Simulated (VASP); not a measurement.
AlN (wurtzite), at 1.04 of the tabulated volume:

```yaml
crystal:
  lattice:
    - [1.57546, -2.72878, 0.00000]
    - [1.57546, 2.72878, 0.00000]
    - [0.00000, 0.00000, 5.04553]
  atoms:
    - { symbol: Al, position: [0.66667, 0.33333, 0.50000] }
    - { symbol: Al, position: [0.33333, 0.66667, 0.00000] }
    - { symbol: N, position: [0.66667, 0.33333, 0.88200] }
    - { symbol: N, position: [0.33333, 0.66667, 0.38200] }
```

The lowest empty band near Γ, direction c, from mBJ (TB09) with spin-orbit coupling in VASP (PAW); its two spin partners are averaged. The gap over the points computed is 5.02 eV, and the next band on that side lies 2.55 eV away at the edge.

Run with 520 eV cut-off, 9×9×5 Γ-centred mesh, Gaussian smearing of 0.050 eV, potentials Al N.

| distance from the edge in k (1/Å) | distance in energy (meV) |
|---|---|
| 0.018 | 3.9 |
| 0.025 | 7.5 |
| 0.035 | 14.8 |
| 0.050 | 30.1 |
| 0.070 | 58.5 |

Fit a parabola, E = ħ²k²/2m* (ħ²/2m0 = 3.810 eV Å²), and predict the row at 0.095 1/Å. Which way should the parabola miss there?

The parabola gives an electron mass of m* = 0.318 m0, and so 108.0 meV. It should come out too high, since the band rises more slowly than a parabola farther from the edge. The run gave 106.4 meV, -1.6 meV from the fit, which is well beyond the rounding of the levels.

Left out are points under 3 meV from the edge, since the levels carry 0.1 meV, and points farther than half the way to the next band.

The compound is AlN in the wurtzite structure. The cell was not relaxed at this level.
